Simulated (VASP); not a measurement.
These are PBE GGA, VASP's PBE PAW potentials (set 64) (plane waves; VASP) values and carry that method's errors.

VASP input:

POSCAR:
```
Cs
1
   -3.0731853690     3.0731853690     3.0731853690
    3.0731853690    -3.0731853690     3.0731853690
    3.0731853690     3.0731853690    -3.0731853690
Cs
1
Direct
  0.0000000000   0.0000000000   0.0000000000
```

INCAR:
```
SYSTEM=Cs
PREC=Accurate; ENCUT=400; LREAL=.False.
LASPH=.True.; ICHARG=11
EDIFF=1E-7; NELM=100; ALGO=Normal
LMAXMIX=4
ISMEAR=0; SIGMA=0.05
GGA=PE
LWAVE=.False.; LCHARG=.False.; LORBIT=11
```

KPOINTS:
```
k-points along high-symmetry lines
15
Line-mode
Reciprocal
  0.000000   0.000000   0.000000 ! GAMMA
  0.500000  -0.500000   0.500000 ! H

  0.500000  -0.500000   0.500000 ! H
 -0.000000   0.000000   0.500000 ! N

 -0.000000   0.000000   0.500000 ! N
  0.000000   0.000000   0.000000 ! GAMMA

  0.000000   0.000000   0.000000 ! GAMMA
  0.250000   0.250000   0.250000 ! P

  0.250000   0.250000   0.250000 ! P
  0.500000  -0.500000   0.500000 ! H

  0.250000   0.250000   0.250000 ! P
 -0.000000   0.000000   0.500000 ! N
```

POTCAR, in this order: Cs_sv (PBE.64 set). Program: vasp_std. Read from the step before: CHGCAR.

The resulting files:

### OSZICAR
```
       N       E                     dE             d eps       ncg     rms          rms(c)
DAV:   1     0.508958094842E+02    0.50896E+02   -0.26156E+03  1440   0.639E+02
DAV:   2     0.312300831121E+01   -0.47773E+02   -0.47053E+02  1928   0.114E+02
DAV:   3    -0.968511816679E+00   -0.40915E+01   -0.40906E+01  1496   0.421E+01
DAV:   4    -0.101897409112E+01   -0.50462E-01   -0.50461E-01  2504   0.554E+00
DAV:   5    -0.101904883004E+01   -0.74739E-04   -0.74739E-04  2040   0.137E-01
DAV:   6    -0.101904885838E+01   -0.28343E-07   -0.28321E-07  2400   0.293E-03
   1 F= -.10190489E+01 E0= -.10186735E+01  d E =-.750657E-03
```

File OUTCAR:
```
 val. band max:        0.5980319792   @ k =   0.1071  -0.1071   0.5000

 cond. band min:       0.6576795316   @ k =   0.0893   0.0893   0.4107



 k-point     1 :       0.0000    0.0000    0.0000
  band No.  band energies     occupation
      1     -23.4326      2.00000
      2     -10.1783      2.00000
      3     -10.1783      2.00000
      4     -10.1783      2.00000
      5      -1.2384      2.00000
      6       2.9169      0.00000
      7       2.9169      0.00000
      8       2.9169      0.00000

 k-point     2 :       0.0357   -0.0357    0.0357
  band No.  band energies     occupation
      1     -23.4325      2.00000
      2     -10.1806      2.00000
      3     -10.1794      2.00000
      4     -10.1794      2.00000
      5      -1.2102      2.00000
      6       2.8965      0.00000
      7       2.8967      0.00000
      8       2.9329      0.00000

 k-point     3 :       0.0714   -0.0714    0.0714
  band No.  band energies     occupation
      1     -23.4320      2.00000
      2     -10.1873      2.00000
      3     -10.1828      2.00000
      4     -10.1828      2.00000
      5      -1.1266      2.00000
      6       2.8432      0.00000
      7       2.8432      0.00000
      8       2.9803      0.00000

 k-point     4 :       0.1071   -0.1071    0.1071
  band No.  band energies     occupation
      1     -23.4312      2.00000
      2     -10.1975      2.00000
      3     -10.1881      2.00000
      4     -10.1881      2.00000
      5      -0.9900      2.00000
      6       2.7749      0.00000
      7       2.7749      0.00000
      8       3.0593      0.00000

 k-point     5 :       0.1429   -0.1429    0.1429
  band No.  band energies     occupation
      1     -23.4303      2.00000
      2     -10.2100      2.00000
      3     -10.1953      2.00000
      4     -10.1953      2.00000
      5      -0.8045      2.00000
      6       2.7104      0.00000
      7       2.7104      0.00000
      8       2.8271      0.00000
...
```

The density is held fixed in this step, so its total energy and stress have no physical meaning. Unless said otherwise, spin-orbit coupling is left out, though it shifts the bands of the heavy elements here.

The system is Cs in the bcc structure, a metal. It was relaxed first. The "val. band max" and "cond. band min" in OUTCAR are only the sampled levels just below and above the Fermi level, so the space between them is no band gap. That Fermi level and the occupations come from the points on the path alone, not from a full mesh.
